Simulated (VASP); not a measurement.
# La2O3: exact exchange and RPA correlation, part 3 of 6

Aim: total energies of La2O3 from exact exchange and RPA correlation, beside cheaper functionals. The scan starts from a database cell, scaled to the smallest volume of the series. The cell has space group P-3m1, a computed entry that need not be the common form of this compound. Left out of this account: 4 further runs (empty bands, self-consistent run and share of exact exchange: the chain at volume ratio 1.06 didn't finish; RPA: ended at its time limit). The start is a computed cell from the Materials Project.

VASP 6.6.1, plane waves and PAW; the level of theory is named at each step.

So far, gap on the k-mesh (eV): step 2 (orbitals, volume ratio 0.92, LDA) 3.87; step 4 (empty bands, volume ratio 0.92, LDA) 3.87; step 6 (comparison: r2SCAN, volume ratio 0.92) 4.44; step 7 (orbitals for comparison: HSE06, volume ratio 0.92, LDA) 3.87.

## (8) Comparison: HSE06, volume ratio 0.92

This step: HSE06; plane waves and PAW (La_GW, O_GW) (VASP 6.6.1).

For comparison the same cell is computed with HSE06.

Contents of INCAR:

```
SYSTEM = La2O3
PREC = Accurate
ENCUT = 560
EDIFF = 1E-06
NELM = 100
ISMEAR = 0
SIGMA = 0.05
LREAL = .FALSE.
ALGO = Normal
LHFCALC = .TRUE.
AEXX = 0.25
GGA = PE
HFSCREEN = 0.2
LASPH = .TRUE.
NBANDS = 26
PRECFOCK = Fast
LWAVE = .FALSE.
LCHARG = .FALSE.
KPAR = 4
```

Contents of POSCAR:

```
La2O3
1.0
    3.8230306425      0.0000000000      0.0000000000
   -1.9115153212      3.3108416559      0.0000000000
    0.0000000000      0.0000000000      5.9444176999
La O
2 3
Direct
    0.6666666700      0.3333333300      0.7537643200
    0.3333333300      0.6666666700      0.2462356800
    0.6666666700      0.3333333300      0.3541093500
    0.3333333300      0.6666666700      0.6458906500
    0.0000000000      0.0000000000      0.0000000000
```

Contents of KPOINTS:

```
Automatic mesh
0
Gamma
4 4 3
0 0 0
```

The projector-augmented-wave data sets are La_GW and O_GW (PBE family, release 64).

The run starts from files that an earlier step left in the folder.

Command:

```
$ mpirun -np 4 vasp_std
```

The program printed:

```text
[banner, memory and clock lines left out]
running    4 mpi-ranks, on    1 nodes
 distrk:  each k-point on    1 cores,    4 groups
 distr:  one band on    1 cores,    1 groups

 POSCAR found type information on POSCAR LaO
 POSCAR found :  2 types and       5 ions
 LDA part: xc-table for (Slater+PW92), standard interpolation
 found WAVECAR, reading the header
 POSCAR, INCAR and KPOINTS ok, starting setup
 FFT: planning ... GRIDC
 FFT: planning ... GRID_SOFT
 FFT: planning ... GRID
 reading WAVECAR
 the WAVECAR file was read successfully
 initial charge from wavefunction
 entering main loop
       N       E                     dE             d eps       ncg     rms          rms(c)
DAV:   1    -0.493110342971E+02   -0.49311E+02   -0.49715E+00   910   0.656E+01    0.504E+00
DAV:   2    -0.492563214486E+02    0.54713E-01   -0.33864E-01   856   0.104E+01    0.339E+00
DAV:   3    -0.492388909511E+02    0.17430E-01   -0.24274E-01   928   0.707E+00    0.123E+00
DAV:   4    -0.492420617114E+02   -0.31708E-02   -0.21507E-02   880   0.171E+00    0.167E+00
DAV:   5    -0.492404357600E+02    0.16260E-02   -0.51096E-03   864   0.122E+00    0.103E+00
DAV:   6    -0.492404568439E+02   -0.21084E-04   -0.11964E-03   864   0.449E-01    0.476E-01
DAV:   7    -0.492403776985E+02    0.79145E-04   -0.14187E-04   928   0.247E-01    0.240E-01
DAV:   8    -0.492403700451E+02    0.76534E-05   -0.91617E-05   872   0.110E-01    0.169E-01
DAV:   9    -0.492403713713E+02   -0.13262E-05   -0.50645E-06   608   0.440E-02    0.115E-01
DAV:  10    -0.492403729827E+02   -0.16114E-05   -0.21279E-06   504   0.475E-02    0.695E-02
DAV:  11    -0.492403746354E+02   -0.16527E-05   -0.86054E-07   504   0.477E-02    0.391E-02
DAV:  12    -0.492403757706E+02   -0.11353E-05   -0.74606E-07   504   0.388E-02    0.228E-02
DAV:  13    -0.492403765035E+02   -0.73289E-06   -0.63292E-07   504   0.456E-02
   1 F= -.49240377E+02 E0= -.49240377E+02  d E =-.387385E-23
```

It took 8.9 min on 4 MPI ranks of AMD EPYC 7R43, shared host; peak memory 1.1 GiB; 34 min of CPU time.

Parts of OUTCAR (step 8):

```text
   k-points           NKPTS =      9   k-points in BZ     NKDIM =     48   number of bands    NBANDS=     26

   NELECT =      40.0000    total number of electrons

 E-fermi :   6.8437

 k-point     1 :       0.0000    0.0000    0.0000
  band No.  band energies     occupation
    ...
     16       4.0880      2.00000
     17       4.5139      2.00000
     18       6.0170      2.00000
     19       6.0170      2.00000
     20       6.3148      2.00000
     21      12.8543      0.00000
     22      12.9662      0.00000
     23      12.9662      0.00000
     24      13.8354      0.00000
     25      15.1224      0.00000
    ...

 POSITION                                       TOTAL-FORCE (eV/Angst)
 -----------------------------------------------------------------------------------
      1.91152      1.10361      4.48069         0.000000     -0.000000      0.545205
     -0.00000      2.20723      1.46373        -0.000000     -0.000000     -0.545205
      1.91152      1.10361      2.10497         0.000000      0.000000      0.073496
     -0.00000      2.20723      3.83944         0.000000     -0.000000     -0.073496
      0.00000      0.00000      0.00000        -0.000000     -0.000000      0.000000
 -----------------------------------------------------------------------------------
    total drift:                                0.000003      0.000006      0.000008

  FREE ENERGIE OF THE ION-ELECTRON SYSTEM (eV)
  ---------------------------------------------------
  free  energy   TOTEN  =       -49.2403765035 eV

  energy  without entropy=      -49.2403765035  energy(sigma->0) =      -49.24037650

[... 8 parts as in an earlier step ...]

[... 8 further parts left out ...]
```

The k-mesh is coarse for exact exchange; levels may shift by about 0.1 eV on a finer one.

This step gave:

```
free energy (TOTEN)            : -49.24 eV
Fermi energy                   : 6.844 eV
gap on the k-mesh              : 5.569 eV
least direct gap on the k-mesh : 5.889 eV
```

Its energy is -9.8481 eV an atom, on a zero of its own.

## (9) Orbitals, volume ratio 0.96

This step: LDA; plane waves and PAW (La_GW, O_GW) (VASP 6.6.1).

The same chain follows at a volume ratio of 0.96.

Contents of INCAR:

```
SYSTEM = La2O3
PREC = Accurate
ENCUT = 560
EDIFF = 1E-08
NELM = 100
ISMEAR = 0
SIGMA = 0.05
LREAL = .FALSE.
ALGO = Normal
GGA = CA
NBANDS = 26
LASPH = .TRUE.
LORBIT = 11
LWAVE = .TRUE.
LCHARG = .FALSE.
KPAR = 4
```

Edit POSCAR of step 8 so:

```diff
@@ -2,5 +2,5 @@
 1.0
-    3.8230306425      0.0000000000      0.0000000000
-   -1.9115153212      3.3108416559      0.0000000000
-    0.0000000000      0.0000000000      5.9444176999
+    3.8776527457      0.0000000000      0.0000000000
+   -1.9388263728      3.3581457848      0.0000000000
+    0.0000000000      0.0000000000      6.0293494275
 La O
```

KPOINTS is that of step 8.

Command:

```
$ mpirun -np 4 vasp_std
```

The program printed:

```text
[... set-up lines as in an earlier step ...]
 entering main loop
       N       E                     dE             d eps       ncg     rms          rms(c)
DAV:   1     0.497347544339E+03    0.49735E+03   -0.14026E+04   628   0.481E+03
DAV:   2     0.108824623125E+03   -0.38852E+03   -0.38067E+03   758   0.664E+02
DAV:   3     0.134340018436E+01   -0.10748E+03   -0.10633E+03   910   0.467E+02
DAV:   4    -0.450832320152E+02   -0.46427E+02   -0.44427E+02   900   0.179E+02
[...]
DAV:  23    -0.457207121462E+02    0.37324E-06   -0.40636E-06   920   0.227E-02    0.393E-03
DAV:  24    -0.457207122130E+02   -0.66838E-07   -0.49046E-07   712   0.660E-03    0.180E-03
DAV:  25    -0.457207122102E+02    0.28635E-08   -0.45700E-08   512   0.337E-03
   1 F= -.45720712E+02 E0= -.45720712E+02  d E =-.302765E-20
 writing wavefunctions
```

Elapsed: 21 s, on 4 MPI ranks; peak memory 0.61 GiB; 81 s of CPU time.

Parts of OUTCAR (step 9):

```text
  Total       -0.2512021     -0.2512021     -0.6782292     -0.0000000      0.0000000     -0.0000000
  in kB       -5.1261935     -5.1261935    -13.8403839     -0.0000000      0.0000000     -0.0000000
  external PRESSURE =      -8.0309237 kB  Pullay stress =       0.0000000 kB

 POSITION                                       TOTAL-FORCE (eV/Angst)
 -----------------------------------------------------------------------------------
      1.93883      1.11938      4.54471        -0.000000     -0.000000      0.158421
     -0.00000      2.23876      1.48464        -0.000000      0.000000     -0.158421
      1.93883      1.11938      2.13505         0.000000      0.000000      0.068494
     -0.00000      2.23876      3.89430        -0.000000      0.000000     -0.068494
      0.00000      0.00000      0.00000        -0.000000      0.000000      0.000000
 -----------------------------------------------------------------------------------
    total drift:                               -0.000000      0.000000     -0.000000

  FREE ENERGIE OF THE ION-ELECTRON SYSTEM (eV)
  ---------------------------------------------------
  free  energy   TOTEN  =       -45.7207122102 eV

  energy  without entropy=      -45.7207122102  energy(sigma->0) =      -45.72071221

[... 1 part as in an earlier step ...]

[... 2 further parts left out ...]
[key lines of the parts left out:]
E-fermi :   6.9343
```

The run ends at a pressure of -0.80 GPa, with forces up to 0.16 eV/Å.

## (10) Exact exchange, volume ratio 0.96

This step: Hartree-Fock energy on LDA orbitals; plane waves and PAW (La_GW, O_GW) (VASP 6.6.1).

Exact exchange at this point.

Contents of INCAR:

```
SYSTEM = La2O3
PREC = Accurate
ENCUT = 560
ISMEAR = 0
SIGMA = 0.05
LREAL = .FALSE.
GGA = CA
NBANDS = 26
LASPH = .TRUE.
ALGO = Eigenval
NELM = 1
LHFCALC = .TRUE.
AEXX = 1
ALDAC = 0
AGGAC = 0
PRECFOCK = Normal
LWAVE = .FALSE.
LCHARG = .FALSE.
```

POSCAR is that of step 9.

KPOINTS is that of step 9.

The WAVECAR or CHGCAR of an earlier step is read.

Command:

```
$ mpirun -np 4 vasp_std
```

The program printed:

```text
[banner, memory and clock lines left out]
running    4 mpi-ranks, on    1 nodes
[...]
[... a notice as in an earlier step ...]

 LDA part: xc-table for (Slater(with rela. corr.)+CA(PZ))
 , standard interpolation
 [... a notice as in an earlier step ...]

 found WAVECAR, reading the header
  number of bands has changed, file:    26 present:    28
  trying to continue reading WAVECAR, but it might fail
 POSCAR, INCAR and KPOINTS ok, starting setup
[...]
reading WAVECAR
 random initialization beyond band           26
 the WAVECAR file was read successfully
 initial charge from wavefunction
 entering main loop
       N       E                     dE             d eps       ncg     rms          rms(c)
EIG:   1    -0.744219879191E+02   -0.74422E+02    0.00000E+00     0   0.000E+00
   1 F= -.74421988E+02 E0= -.74421988E+02  d E =-.205423E-14
```

Wall time 2 min (4 MPI ranks); peak memory 0.51 GiB; 7.9 min of CPU time.

From OUTCAR (step 10):

```text
 POSITION                                       TOTAL-FORCE (eV/Angst)
 -----------------------------------------------------------------------------------
      1.93883      1.11938      4.54471        -0.000000      0.000000     -1.120390
     -0.00000      2.23876      1.48464         0.000000     -0.000000      1.120390
      1.93883      1.11938      2.13505        -0.000000      0.000000      0.086324
     -0.00000      2.23876      3.89430         0.000000     -0.000000     -0.086324
      0.00000      0.00000      0.00000        -0.000000      0.000000      0.000000
 -----------------------------------------------------------------------------------
    total drift:                               -0.000001      0.000001      0.000002

  FREE ENERGIE OF THE ION-ELECTRON SYSTEM (eV)
  ---------------------------------------------------
  free  energy   TOTEN  =       -74.4219879191 eV

  energy  without entropy=      -74.4219879191  energy(sigma->0) =      -74.42198792

[... 2 parts as in an earlier step ...]

[... 1 further part left out ...]
[key lines of the parts left out:]
E-fermi :   6.8777
```

The Hartree-Fock energy on these orbitals is -14.8844 eV an atom.

## (11) Empty bands, volume ratio 0.96

This step: LDA; plane waves and PAW (La_GW, O_GW) (VASP 6.6.1).

The empty bands are made again, for the run that follows.

Contents of INCAR:

```
SYSTEM = La2O3
PREC = Accurate
ENCUT = 560
ISMEAR = 0
SIGMA = 0.05
LREAL = .FALSE.
GGA = CA
NBANDS = 1248
LASPH = .TRUE.
ALGO = Exact
NELM = 1
LWAVE = .TRUE.
LCHARG = .FALSE.
LOPTICS = .TRUE.
NEDOS = 1000
CSHIFT = 0.1
```

POSCAR is that of step 10.

KPOINTS is that of step 10.

Command:

```
$ mpirun -np 4 vasp_std
```

The program printed:

```text
[banner, memory and clock lines left out]
running    4 mpi-ranks, on    1 nodes
[...]
[... a notice as in an earlier step ...]

 LDA part: xc-table for (Slater(with rela. corr.)+CA(PZ))
 , standard interpolation
 found WAVECAR, reading the header
  number of bands has changed, file:    26 present:  1248
  trying to continue reading WAVECAR, but it might fail
 POSCAR, INCAR and KPOINTS ok, starting setup
[...]
reading WAVECAR
 random initialization beyond band           26
 the WAVECAR file was read successfully
 initial charge from wavefunction
 entering main loop
       N       E                     dE             d eps       ncg     rms          rms(c)
DIA:   1    -0.457207123071E+02   -0.45721E+02    0.00000E+00     0   0.000E+00
   1 F= -.45720712E+02 E0= -.45720712E+02  d E =-.765005E-60
 writing wavefunctions
 optical routines
 imaginary and real dielectric function
 recalculating local potential from charge density
 direction            1
 direction            2
 direction            3
```

The job ended after 98 s (4 MPI ranks; peak memory 1.9 GiB).

From OUTCAR (step 11):

```text
  Total       -0.2445895     -0.2445895     -0.6712418     -0.0000000      0.0000000      0.0000000
  in kB       -4.9912508     -4.9912508    -13.6977951     -0.0000000      0.0000000      0.0000000
  external PRESSURE =      -7.8934323 kB  Pullay stress =       0.0000000 kB

 POSITION                                       TOTAL-FORCE (eV/Angst)
 -----------------------------------------------------------------------------------
      1.93883      1.11938      4.54471         0.000000     -0.000000      0.158432
     -0.00000      2.23876      1.48464         0.000000      0.000000     -0.158432
      1.93883      1.11938      2.13505         0.000000      0.000000      0.068465
     -0.00000      2.23876      3.89430        -0.000000      0.000000     -0.068465
      0.00000      0.00000      0.00000        -0.000000      0.000000      0.000000
 -----------------------------------------------------------------------------------
    total drift:                               -0.000000      0.000000     -0.000000

  FREE ENERGIE OF THE ION-ELECTRON SYSTEM (eV)
  ---------------------------------------------------
  free  energy   TOTEN  =       -45.7207123071 eV

  energy  without entropy=      -45.7207123071  energy(sigma->0) =      -45.72071231

[... 1 part as in an earlier step ...]

[... 2 further parts left out ...]
[key lines of the parts left out:]
E-fermi :   7.1864
```

WAVECAR now holds 1248 bands for 40 electrons.

## (12) RPA correlation, volume ratio 0.96

This step: RPA correlation on LDA orbitals; plane waves and PAW (La_GW, O_GW) (VASP 6.6.1).

RPA correlation at this point.

Contents of INCAR:

```
SYSTEM = La2O3
PREC = Accurate
ENCUT = 560
ISMEAR = 0
SIGMA = 0.05
LREAL = .FALSE.
GGA = CA
NBANDS = 1248
LASPH = .TRUE.
ALGO = ACFDT
ENCUTGW = 160
NOMEGA = 12
PRECFOCK = Fast
LWAVE = .FALSE.
LCHARG = .FALSE.
```

POSCAR is that of step 11.

KPOINTS is that of step 11.

Command:

```
$ mpirun -np 4 vasp_std
```

The program printed:

```text
[banner, memory and clock lines left out]
running    4 mpi-ranks, on    1 nodes
[...]
[... a notice as in an earlier step ...]

 LDA part: xc-table for (Slater(with rela. corr.)+CA(PZ))
 , standard interpolation
 found WAVECAR, reading the header
 POSCAR, INCAR and KPOINTS ok, starting setup
[...]
reading WAVECAR
 the WAVECAR file was read successfully
 initial charge from wavefunction
 available memory per node:    172.37 GB, setting MAXMEM to    176508

 The Fermi energy was updated, please check that it is located mid-gap
 values below the HOMO (VB) or above the LUMO (CB) will cause erroneous energies
 E-fermi :   8.5343

 the WAVEDER file was read successfully
 set NWRITE>2 for more details about minimax calculation
 number of imaginary grid points requested:      12
 number of distinct grids requested:  1
 quadrature errors minimized for energies in [ 0.385E+01, 0.380E+03 ]
 bosonic grid (T=0, re) determined with error: 0.2257E-08
 bosonic grid (re): 0.2257E-08
[...]
NQ=   3    0.5000   -0.0000    0.0000,
|.........|.........|.........|.........
 performed      42438000 updates of chi_q(r,r)
 total number of BLAS operations      44002.14 Gflops
NQ=   4    0.2500    0.2500    0.0000,
|.........|.........|.........|.........
 performed      56584000 updates of chi_q(r,r)
 total number of BLAS operations      59663.40 Gflops
NQ=   5    0.0000    0.0000    0.3333,
|.........|.........|.........|.........
 performed      70730000 updates of chi_q(r,r)
 total number of BLAS operations      72900.51 Gflops
NQ=   6    0.2500   -0.0000    0.3333,
|.........|.........|.........|.........
 performed      84876000 updates of chi_q(r,r)
 total number of BLAS operations      87486.29 Gflops
NQ=   7    0.0000    0.2500    0.3333,
|.........|.........|.........|.........
 performed      99022000 updates of chi_q(r,r)
 total number of BLAS operations     102072.07 Gflops
NQ=   8    0.5000   -0.0000    0.3333,
|.........|.........|.........|.........
 performed     113168000 updates of chi_q(r,r)
 total number of BLAS operations     116902.64 Gflops
NQ=   9    0.2500    0.2500    0.3333,
|.........|.........|.........|.........
 performed     127314000 updates of chi_q(r,r)
 total number of BLAS operations     132062.78 Gflops
 entering main loop
```

It took 35 min on 4 MPI ranks; peak memory 3.3 GiB.

Parts of OUTCAR (step 12):

```text
      cutoff energy     smooth cutoff   RPA   correlation   Hartree contr. to MP2
---------------------------------------------------------------------------------
            160.000           128.000      -52.4837032474      -86.3889376515
            152.381           121.905      -51.7225492750      -85.3312867938
            145.125           116.100      -50.9291178618      -84.2142692607
            138.214           110.571      -50.1115076373      -83.0475482900
            131.632           105.306      -49.2706366708      -81.8299502278
            125.364           100.291      -48.3952517348      -80.5447362119
            119.394            95.516      -47.5045739487      -79.2170200341
            113.709            90.967      -46.5940964132      -77.8380616743
  linear regression

[... 2 parts as in an earlier step ...]

[... 2 further parts left out ...]
[key lines of the parts left out:]
E-fermi :   8.5343
```

Extrapolated by the program to an infinite response cutoff, the correlation energy is -12.233 eV an atom, +22 meV against the point before. With exact exchange the total is -27.1178 eV an atom.

## (13) Comparison: r2SCAN, volume ratio 0.96

This step: r2SCAN; plane waves and PAW (La_GW, O_GW) (VASP 6.6.1).

The comparison at this point.

Contents of INCAR:

```
SYSTEM = La2O3
PREC = Accurate
ENCUT = 560
EDIFF = 1E-06
NELM = 100
ISMEAR = 0
SIGMA = 0.05
LREAL = .FALSE.
ALGO = Normal
METAGGA = R2SCAN
LASPH = .TRUE.
NBANDS = 26
LWAVE = .FALSE.
LCHARG = .FALSE.
KPAR = 4
```

POSCAR is that of step 12.

KPOINTS is that of step 12.

Command:

```
$ mpirun -np 4 vasp_std
```

The program printed:

```text
[... set-up lines as in an earlier step ...]
 entering main loop
       N       E                     dE             d eps       ncg     rms          rms(c)
DAV:   1     0.452861267410E+03    0.45286E+03   -0.14509E+04   644   0.485E+03
DAV:   2     0.390136033721E+02   -0.41385E+03   -0.40518E+03   784   0.726E+02
DAV:   3    -0.746909943747E+02   -0.11370E+03   -0.10483E+03   908   0.490E+02
DAV:   4    -0.110441862099E+03   -0.35751E+02   -0.30758E+02   900   0.176E+02
[...]
DAV:  29    -0.955337716296E+02    0.13524E-05   -0.12390E-05   608   0.421E-02    0.133E-02
DAV:  30    -0.955337714142E+02    0.21538E-06   -0.13114E-05   664   0.539E-02    0.567E-03
DAV:  31    -0.955337714151E+02   -0.91677E-09   -0.13476E-06   488   0.228E-02
   1 F= -.95533771E+02 E0= -.95533771E+02  d E =-.658830E-12
```

The job ended after 2.1 min (4 MPI ranks; peak memory 0.75 GiB).

OUTCAR, selected parts (step 13):

```text
  Total        3.3815493      3.3815493      2.6878447      0.0000000      0.0000000     -0.0000000
  in kB       69.0060863     69.0060863     54.8498993      0.0000000      0.0000000     -0.0000000
  external PRESSURE =      64.2873573 kB  Pullay stress =       0.0000000 kB

 POSITION                                       TOTAL-FORCE (eV/Angst)
 -----------------------------------------------------------------------------------
      1.93883      1.11938      4.54471         0.000000      0.000000      0.356109
     -0.00000      2.23876      1.48464        -0.000000      0.000000     -0.356109
      1.93883      1.11938      2.13505        -0.000000      0.000000      0.041861
     -0.00000      2.23876      3.89430         0.000000     -0.000000     -0.041861
      0.00000      0.00000      0.00000         0.000000      0.000000     -0.000000
 -----------------------------------------------------------------------------------
    total drift:                               -0.000000      0.000000     -0.000000

  FREE ENERGIE OF THE ION-ELECTRON SYSTEM (eV)
  ---------------------------------------------------
  free  energy   TOTEN  =       -95.5337714151 eV

  energy  without entropy=      -95.5337714151  energy(sigma->0) =      -95.53377142

[... 2 parts as in an earlier step ...]

[... 1 further part left out ...]
[key lines of the parts left out:]
E-fermi :   6.9514
```

Its energy is -19.1068 eV an atom, on a zero of its own.

[end of part 3 of 6]

[Lines on the potential files, build, host, timing and source positions are cut from VASP's logs without a mark.]

[Logs are printed without paths, hosts, clocks, repeated set-up lines and the standing remarks that a program may print on its own settings, such as how far it seeks lower states.]

[Hosts, paths, dates, database ids (printed as entryN), source tags and the programs' standing remarks are cut or masked in the printed files.]

[Pressures printed for these runs are not shown converged in the cutoff: they can be off by several GPa and have the wrong sign.]
